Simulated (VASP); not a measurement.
VASP runs on Yb (fcc) share one base input (PBE GGA, plane waves, VASP's PBE PAW potentials (set 64)) and change the settings named in each case.

**KPOINTS**
```
Automatic mesh
0
Gamma
 10 10 10
0 0 0
```

### INCAR
```
# general
SYSTEM =Yb
PREC   =Accurate
ENCUT  =400
LREAL  =F
LASPH  =T

# electronic loop
EDIFF  =1E-6
NELM   =100
ALGO   =Normal
LMAXMIX=6

# smearing
ISMEAR =1
SIGMA  =0.1

# functional
GGA    =PE

# ions
ISIF   =2

# output
LWAVE  =F
LCHARG =F
```

**POSCAR**
```
Yb
1
    0.0000000000     2.6856830000     2.7387560000
    2.7997700000     0.0000000000     2.7387560000
    2.7997700000     2.6856830000     0.0000000000
Yb
1
Direct
  0.0000000000   0.0000000000   0.0000000000
```

POTCAR, in this order: Yb_2 (PBE.64 set). Program: vasp_std.

| change | pressure (GPa) | electronic steps |
|---|---|---|
| base run | -0.47 | 11 |
| AMIX = 0.2, BMIX = 1.0, IMIX = 1 | -0.45 | 26 |
| AMIX = 0.6, BMIX = 1.0, IMIX = 4 | -0.47 | 9 |
| AMIX = 0.05, BMIX = 0.0001, IMIX = 1 | -0.46 | 79 |
| AMIX = 0.05, BMIX = 3.0, IMIX = 4 | -0.47 | 13 |
| AMIX = 0.1, BMIX = 3.0, IMIX = 1 | 0.04 | 33 |

Mixing settings don't change the converged ground state, so the pressure of 0.04 GPa in the last row is an artefact. With this slow simple mixing the energy changed so little from step to step that the run met EDIFF before the density had converged. The energy hardly shows it, but the pressure does. A tighter EDIFF or the default mixing avoids this.

 

The 4f electrons, a full shell in divalent Yb, are frozen in the core of the potential, so the 4f levels are missing.

Left out are runs that ran out of time, are held back, or changed the cell or the kind of run, fixed moments of cells without a moment, rows past the twelfth, gaps on odd meshes, pressures of charged cells and columns that move by less than the noise.

The compound is Yb in the fcc structure. The cell was not relaxed at this level, it is distorted from the ideal structure.
